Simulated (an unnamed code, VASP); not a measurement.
# Cu (111) in two plane-wave programs, part 2 of 2

Aim: how closely do two programs agree when they are given the same cell, functional and k mesh? The cell is taken from a series of runs on this material, whose earlier steps may have relaxed, scaled, displaced or heated it; both programs get it as it stands.

VASP 6.6.1 and the unnamed code.

So far: Starting point; VASP: single point, PBE, pair 1; the unnamed code: single point, PBE, pair 1; Side by side.

**5. VASP: single point, PBE, pair 2**

Level of this step: PBE; plane waves and PAW (Cu) (VASP).

With cell and atoms fixed, the geometry can't cause a difference; cores, projectors, grids and the points listed under the comparison can. This pair takes another cell of the material, with 8 atoms against 7 for the pair before.

INCAR reads:

```
SYSTEM = Cu
PREC = Accurate
ENCUT = 520
EDIFF = 1E-06
NELM = 120
ISMEAR = -1
SIGMA = 0.1
LREAL = .FALSE.
ALGO = Normal
GGA = PE
NBANDS = 54
LASPH = .TRUE.
LORBIT = 11
LWAVE = .FALSE.
LCHARG = .FALSE.
ISIF = 2
LDIPOL = .TRUE.
IDIPOL = 3
DIPOL = 0.5 0.5 0.5
LVHAR = .TRUE.
GGA_COMPAT = .FALSE.
NELMDL = -8
KPAR = 4
```

POSCAR reads:

```
Cu
1.0
    2.5526554801      0.0000000000      0.0000000000
    1.2763277400      2.2106644929      0.0000000000
    0.0000000000      0.0000000000     32.5896413024
Cu
8
Direct
    0.6666666667      0.6666666666      0.2761613703
    0.0000000001      1.0000000000      0.3401152645
    0.3333333334      0.3333333333      0.4040691587
    0.6666666667      0.6666666666      0.4680230529
    0.0000000001      1.0000000000      0.5319769471
    0.3333333334      0.3333333333      0.5959308413
    0.6666666667      0.6666666666      0.6598847355
    0.0000000001      1.0000000000      0.7238386297
```

KPOINTS reads:

```
Automatic mesh
0
Gamma
18 18 1
0 0 0
```

The projector-augmented-wave data sets are Cu (PBE family, release 64).

Run with:

```console
mpirun -np 4 vasp_std
```

Numbers of over 12 decimals in the logs are rounded to 6 here.

Log:

```text
[banner, memory and clock lines left out]
running    4 mpi-ranks, on    1 nodes
[...]
LDA part: xc-table for (Slater+PW92), standard interpolation
 POSCAR, INCAR and KPOINTS ok, starting setup
[...]
entering main loop
       N       E                     dE             d eps       ncg     rms          rms(c)
DAV:   1     0.816603740781E+03    0.81660E+03   -0.39208E+04  4004   0.238E+03
DAV:   2     0.717308368215E+02   -0.74487E+03   -0.72430E+03  3996   0.461E+02
DAV:   3    -0.316046423685E+02   -0.10334E+03   -0.96626E+02  4140   0.220E+02
DAV:   4    -0.357555024674E+02   -0.41509E+01   -0.41089E+01  4410   0.603E+01
[...]
DAV:  26    -0.289501052048E+02   -0.14080E-05   -0.34101E-07  2528   0.691E-03    0.299E-03
DAV:  27    -0.289501077081E+02   -0.25033E-05   -0.10928E-06  2578   0.161E-02    0.679E-04
DAV:  28    -0.289501079984E+02   -0.29028E-06   -0.11082E-07  2394   0.419E-03
   1 F= -.28950108E+02 E0= -.28909390E+02  d E =-.814369E-01
```

OUTCAR, selected parts (step 5):

```text
  Total        0.4672518      0.4672518      0.9735153     -0.0000000      0.0000000      0.0000000
  in kB        4.0706796      4.0706796      8.4812282     -0.0000000      0.0000000      0.0000000
  external PRESSURE =       5.5408624 kB  Pullay stress =       0.0000000 kB

 POSITION                                       TOTAL-FORCE (eV/Angst)
 -----------------------------------------------------------------------------------
      2.55266      1.47378      9.00000         0.000000      0.000000     -0.027467
      0.00000      0.00000     11.08423        -0.000000     -0.000000     -0.039455
      1.27633      0.73689     13.16847         0.000000      0.000000     -0.023538
      2.55266      1.47378     15.25270         0.000000      0.000000     -0.016431
      0.00000      0.00000     17.33694        -0.000000      0.000000      0.016431
      1.27633      0.73689     19.42117         0.000000     -0.000000      0.023538
      2.55266      1.47378     21.50541         0.000000      0.000000      0.039455
      0.00000      0.00000     23.58964        -0.000000     -0.000000      0.027467
 -----------------------------------------------------------------------------------
    total drift:                               -0.000002     -0.000001      0.000690

  FREE ENERGIE OF THE ION-ELECTRON SYSTEM (eV)
  ---------------------------------------------------
  free  energy   TOTEN  =       -28.9501079984 eV

  energy  without entropy=      -28.8686711042  energy(sigma->0) =      -28.90938955

[... 3 further parts left out ...]
[key lines of the parts left out:]
E-fermi :   1.5915
```

**6. The unnamed code: single point, PBE, pair 2**

The same cell, functional, mesh and smearing now go to the unnamed code, which takes its cutoff from its data sets.

The cell is taken from a series of runs on this material, whose earlier steps may have relaxed, scaled, displaced or heated it; both programs get it as it stands.

input.yaml reads:

```yaml
crystal:
  lattice:
    - [2.5526554801, 0.0, 0.0]
    - [1.27632774, 2.2106644929, 0.0]
    - [0.0, 0.0, 32.5896413024]
  atoms:
    - { symbol: Cu, position: [0.6666666667, 0.6666666667, 0.2761613703] }
    - { symbol: Cu, position: [0.0, 0.0, 0.3401152645] }
    - { symbol: Cu, position: [0.3333333333, 0.3333333333, 0.4040691587] }
    - { symbol: Cu, position: [0.6666666667, 0.6666666667, 0.4680230529] }
    - { symbol: Cu, position: [0.0, 0.0, 0.5319769471] }
    - { symbol: Cu, position: [0.3333333333, 0.3333333333, 0.5959308413] }
    - { symbol: Cu, position: [0.6666666667, 0.6666666667, 0.6598847355] }
    - { symbol: Cu, position: [0.0, 0.0, 0.7238386297] }
kpoints:
  mp_grid: { grid: [18, 18, 1] }
hamiltonian:
  xc: pbe
scf:
  occupations: { method: fermi_dirac, width: 0.1 }
  convergence: { dr2_threshold: 1.0e-09 }
efield:
  axis: 3
  dipole_correction: true
  ramp_position: 0.97
  ramp_width: 0.06
output:
  write_potential: true
  write_density: true
  volumetric_format: npy
```

Run with:

```console
dft run input.yaml --threads 2 --pin off --max-ram 3072MiB --backend cpu --events-out ev --progress --plain --runs-dir out
```

Log:

```text
[...]
Crystal: 8 atoms, lattice volume = 183.905 Å³
Basis set: ecut = 420 eV, 3667 PW (Γ)
Bands: 92, of which v1, the nominal top of the filled ones, is band 76 counted from 1 (75 counted from 0)
Symmetry: 6 space group operations
k-points: 37 of 324 (time reversal used)
[...]
k-point 0: bands = [... 72 lower, 4.4187, 4.5733, 4.5733, 4.7036, 4.7036, 4.7282, 4.7282, 5.5950, ... 12 higher]
  k-point 1: bands = [... 72 lower, 4.4830, 4.5512, 4.5745, 4.6119, 4.7043, 4.7298, 4.9435, 5.8535, ... 12 higher]
  k-point 2: bands = [... 72 lower, 4.4233, 4.5046, 4.5772, 4.7062, 4.7344, 4.8433, 5.4264, 6.3926, ... 12 higher]
  k-point 36: bands = [... 72 lower, 9.6095, 9.6095, 9.6325, 9.7658, 9.7658, 9.9960, 10.0845, 10.6915, ... 12 higher]
[key lines of the parts left out:]
SCF converged after 13 iterations
Free energy (F): -53000.498718 eV
Fermi energy:    6.298688 eV
Dipole field:    D = 0.000000 V/Å  (p = 0.000000 e·Å, saw-weighted, corrected)
Work function:   Φ+ = 4.8258 eV   Φ− = 4.8257 eV
```

Run time: 1.8 min. Hardware: 2 threads of Arm Neoverse N1, shared host.

**7. Comparison**

What differs besides the data sets and the points named for the pairs above, as far as they apply: the data sets hold 152 valence electrons in the unnamed code (on its default PAW (the set named soft_2) files) and 88 in VASP. Total energies have different zeros and are not compared.

Compared:

```tsv
quantity	unnamed code	VASP	difference
work function, lower of the two faces (eV)	4.83	4.80	+0.02
work function, higher of the two faces (eV)	4.83	4.80	+0.02
```

Where the cell holds vacuum, a pressure given here is an average over it and none of the material.

**8. VASP: single point, PBE, pair 3**

With cell and atoms fixed, the geometry can't cause a difference; cores, projectors, grids and the points listed under the comparison can. This pair takes another cell of the material, with 10 atoms against 8 for the pair before.

INCAR: that of step 5 with these lines changed.

```diff
@@ -10,3 +10,3 @@
 GGA = PE
-NBANDS = 54
+NBANDS = 68
 LASPH = .TRUE.
```

POSCAR reads:

```
Cu
1.0
    2.5526554801      0.0000000000      0.0000000000
    1.2763277400      2.2106644929      0.0000000000
    0.0000000000      0.0000000000     36.7581102460
Cu
10
Direct
    0.0000000000      0.0000000000      0.2448439253
    0.3333333333      0.3333333333      0.3015452752
    0.6666666667      0.6666666667      0.3582466252
    0.0000000000      0.0000000000      0.4149479751
    0.3333333333      0.3333333333      0.4716493250
    0.6666666667      0.6666666667      0.5283506750
    0.0000000000      0.0000000000      0.5850520249
    0.3333333333      0.3333333333      0.6417533748
    0.6666666667      0.6666666667      0.6984547248
    0.0000000000      0.0000000000      0.7551560747
```

KPOINTS is that of step 5.

Run with:

```console
mpirun -np 4 vasp_std
```

Log:

```text
[banner, memory and clock lines left out]
running    4 mpi-ranks, on    1 nodes
[...]
LDA part: xc-table for (Slater+PW92), standard interpolation
 POSCAR, INCAR and KPOINTS ok, starting setup
[...]
entering main loop
       N       E                     dE             d eps       ncg     rms          rms(c)
DAV:   1     0.106470096994E+04    0.10647E+04   -0.48338E+04  5048   0.246E+03
DAV:   2     0.114162118147E+03   -0.95054E+03   -0.91856E+03  5032   0.487E+02
DAV:   3    -0.379273749515E+02   -0.15209E+03   -0.14026E+03  5084   0.236E+02
DAV:   4    -0.449713127463E+02   -0.70439E+01   -0.69447E+01  5580   0.712E+01
[...]
DAV:  28    -0.364146366752E+02   -0.20465E-05   -0.40754E-07  3080   0.114E-02    0.583E-04
DAV:  29    -0.364146380937E+02   -0.14185E-05   -0.14053E-07  3120   0.425E-03    0.220E-04
DAV:  30    -0.364146390870E+02   -0.99335E-06   -0.80418E-08  3080   0.287E-03
   1 F= -.36414639E+02 E0= -.36367535E+02  d E =-.942083E-01
```

Parts of OUTCAR (step 8):

```text
  Total        0.8879400      0.8879400      1.3092784     -0.0000000      0.0000000      0.0000000
  in kB        6.8584505      6.8584505     10.1128690     -0.0000000      0.0000000      0.0000000
  external PRESSURE =       7.9432566 kB  Pullay stress =       0.0000000 kB

 POSITION                                       TOTAL-FORCE (eV/Angst)
 -----------------------------------------------------------------------------------
      0.00000      0.00000      9.00000        -0.000000      0.000000     -0.026978
      1.27633      0.73689     11.08423         0.000000     -0.000000     -0.039397
      2.55266      1.47378     13.16847         0.000000      0.000000     -0.020794
      0.00000      0.00000     15.25270        -0.000000      0.000000     -0.020451
      1.27633      0.73689     17.33694        -0.000000     -0.000000      0.008765
      2.55266      1.47378     19.42117         0.000000      0.000000     -0.008765
      0.00000      0.00000     21.50541        -0.000000      0.000000      0.020451
      1.27633      0.73689     23.58964         0.000000     -0.000000      0.020794
      2.55266      1.47378     25.67388        -0.000000     -0.000000      0.039397
      0.00000      0.00000     27.75811        -0.000000      0.000000      0.026978
 -----------------------------------------------------------------------------------
    total drift:                               -0.000000     -0.000000      0.000000

  FREE ENERGIE OF THE ION-ELECTRON SYSTEM (eV)
  ---------------------------------------------------
  free  energy   TOTEN  =       -36.4146390870 eV

  energy  without entropy=      -36.3204308125  energy(sigma->0) =      -36.36753495

[... 3 further parts left out ...]
[key lines of the parts left out:]
E-fermi :   2.2886
```

**9. The unnamed code: single point, PBE, pair 3**

The same cell, functional, mesh and smearing now go to the unnamed code, which takes its cutoff from its data sets.

The cell is taken from a series of runs on this material, whose earlier steps may have relaxed, scaled, displaced or heated it; both programs get it as it stands.

input.yaml, the sections that differ from step 6:

```yaml
crystal:
  lattice:
    - [2.5526554801, 0.0, 0.0]
    - [1.27632774, 2.2106644929, 0.0]
    - [0.0, 0.0, 36.758110246]
  atoms:
    - { symbol: Cu, position: [0.0, 0.0, 0.2448439253] }
    - { symbol: Cu, position: [0.3333333333, 0.3333333333, 0.3015452752] }
    - { symbol: Cu, position: [0.6666666667, 0.6666666667, 0.3582466252] }
    - { symbol: Cu, position: [0.0, 0.0, 0.4149479751] }
    - { symbol: Cu, position: [0.3333333333, 0.3333333333, 0.471649325] }
    - { symbol: Cu, position: [0.6666666667, 0.6666666667, 0.528350675] }
    - { symbol: Cu, position: [0.0, 0.0, 0.5850520249] }
    - { symbol: Cu, position: [0.3333333333, 0.3333333333, 0.6417533748] }
    - { symbol: Cu, position: [0.6666666667, 0.6666666667, 0.6984547248] }
    - { symbol: Cu, position: [0.0, 0.0, 0.7551560747] }
# kpoints, hamiltonian, scf, efield, output: as in step 6
```

Run with:

```console
dft run input.yaml --threads 2 --pin off --max-ram 3072MiB --backend cpu --events-out ev --progress --plain --runs-dir out
```

Log:

```text
[...]
Crystal: 10 atoms, lattice volume = 207.428 Å³
Basis set: ecut = 420 eV, 4137 PW (Γ)
Bands: 114, of which v1, the nominal top of the filled ones, is band 95 counted from 1 (94 counted from 0)
Symmetry: 6 space group operations
k-points: 37 of 324 (time reversal used)
[...]
k-point 1: bands = [... 91 lower, 5.7051, 5.7324, 5.7753, 5.8204, 5.9112, 5.9250, 5.9334, 6.3316, ... 15 higher]
  k-point 2: bands = [... 91 lower, 5.6809, 5.7088, 5.8247, 5.9141, 5.9298, 5.9322, 6.3064, 6.8936, ... 15 higher]
  k-point 36: bands = [... 91 lower, 10.7907, 10.7907, 10.8965, 10.9304, 10.9304, 11.0061, 11.2429, 11.2429, ... 15 higher]
[key lines of the parts left out:]
SCF converged after 12 iterations
Free energy (F): -66250.856321 eV
Fermi energy:    7.508333 eV
Dipole field:    D = 0.000000 V/Å  (p = 0.000001 e·Å, saw-weighted, corrected)
Work function:   Φ+ = 4.8131 eV   Φ− = 4.8131 eV
```

Wall time 2.6 min (2 threads of Arm Neoverse N1, shared host).

**10. Differences**

What differs besides the data sets and the points named for the pairs above, as far as they apply: the data sets hold 190 valence electrons in the unnamed code (on its default PAW (the set named soft_2) files) and 110 in VASP. Total energies have different zeros and are not compared.

Both answers:

```tsv
quantity	unnamed code	VASP	difference
work function, lower of the two faces (eV)	4.81	4.79	+0.02
work function, higher of the two faces (eV)	4.81	4.79	+0.02
```

Where the cell holds vacuum, a pressure given here is an average over it and none of the material.

**11. Summary of results**

```json
{
  "difference in work function, lower of the two faces (single point, PBE, pair 1)": "0.026 eV",
  "difference in work function, higher of the two faces (single point, PBE, pair 2)": "0.024 eV",
  "difference in work function, higher of the two faces (single point, PBE, pair 3)": "0.024 eV"
}
```

In words: The difference in work function, lower of the two faces is 0.026 eV (single point, PBE, pair 1). The data sets hold unlike numbers of valence electrons (133 in the unnamed code and 77 in VASP, 152 in the unnamed code and 88 in VASP and 190 in the unnamed code and 110 in VASP), so part of the differences may come from the potentials. 1 further pair of this series is not shown here. Such differences can come from data sets, numerical settings and the points named under the comparisons, not from the functional's error against experiment.

[Lines on the potential files, build, host, timing and source positions are cut from VASP's logs without a mark.]

[Logs are printed without paths, hosts, clocks, repeated set-up lines and the standing remarks that a program may print on its own settings, such as how far it seeks lower states.]

[Hosts, paths, dates, database ids (printed as entryN), source tags and the programs' standing remarks are cut or masked in the printed files.]

[VASP runs that did not converge can be left out without a line of their own.]
